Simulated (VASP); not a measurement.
Here is the system:

```xyz
24
Lattice="5.0374 0.0000 0.0000 0.0000 8.9947 0.0000 0.0000 0.0000 5.3407" Properties=species:S:1:pos:R:3 pbc="T T T"
Ti     0.6947     3.3373     2.1500
Ti     4.3427     5.6574     3.1906
Ti     1.8240     5.6574     4.8204
Ti     3.2134     3.3373     0.5203
Ti     3.2134     1.1600     3.1906
Ti     1.8240     7.8346     2.1500
Ti     4.3427     7.8346     0.5203
Ti     0.6947     1.1600     4.8204
O      2.3409     2.4260     2.0828
O      2.6965     6.5687     3.2579
O      0.1778     6.5687     4.7531
O      4.8596     2.4260     0.5875
O      4.8596     2.0714     3.2579
O      0.1778     6.9233     2.0828
O      2.6965     6.9233     0.5875
O      2.3409     2.0714     4.7531
O      4.1137     0.0943     4.5459
O      0.9237     8.9004     0.7947
O      3.4424     8.9004     1.8756
O      1.5950     0.0943     3.4651
O      1.5950     4.4031     0.7947
O      3.4424     4.5916     4.5459
O      0.9237     4.5916     3.4651
O      4.1137     4.4031     1.8756
```

All values below come from PBE GGA, VASP's PBE PAW potentials (set 64) (plane waves; VASP). Settings: LREAL = Auto, 560 eV cut-off, 3×2×3 Γ-centred mesh, Gaussian smearing of 0.010 eV, potentials Ti_sv O.

Energy and stress use the plane-wave basis of the starting cell.

Q: The ions, cell shape and volume are relaxed. What does this cell relax into?

A: 
```xyz
24
Lattice="5.1778 0.0000 0.0000 0.0000 9.2627 0.0000 0.0000 0.0000 5.5062" Properties=species:S:1:pos:R:3 pbc="T T T"
Ti     0.7159     3.4369     2.2399
Ti     4.4619     5.8258     3.2663
Ti     1.8730     5.8258     4.9930
Ti     3.3048     3.4369     0.5132
Ti     3.3048     1.1945     3.2663
Ti     1.8730     8.0683     2.2399
Ti     4.4619     8.0683     0.5132
Ti     0.7159     1.1945     4.9930
O      2.4045     2.5036     2.1573
O      2.7732     6.7592     3.3489
O      0.1843     6.7592     4.9104
O      4.9934     2.5036     0.5958
O      4.9934     2.1278     3.3489
O      0.1843     7.1349     2.1573
O      2.7732     7.1349     0.5958
O      2.4045     2.1278     4.9104
O      4.2279     0.0961     4.6906
O      0.9499     9.1666     0.8156
O      3.5387     9.1666     1.9375
O      1.6390     0.0961     3.5687
O      1.6390     4.5353     0.8156
O      3.5387     4.7275     4.6906
O      0.9499     4.7275     3.5687
O      4.2279     4.5353     1.9375
```
Space group Pbca (61), at a tolerance of 0.03 Å.

Q: How do energy and volume change from the first to the last step?

A: The energy (σ→0) changes by -58.9 meV/atom and the volume by +9.1 %, in 27 ionic steps.

The structure is brookite TiO2, from a computed database's entry. The starting cell is compressed, at a pressure of about 22 GPa, so most of the energy and volume change is the release of that compression. Symmetry was kept, so distortions that lower it aren't found. The run is one of a series of settings (EDIFFG = -0.01, ENCUT = 560, IBRION = 2, ISIF = 3, NSW = 50 against the base run), some of them coarse on purpose.
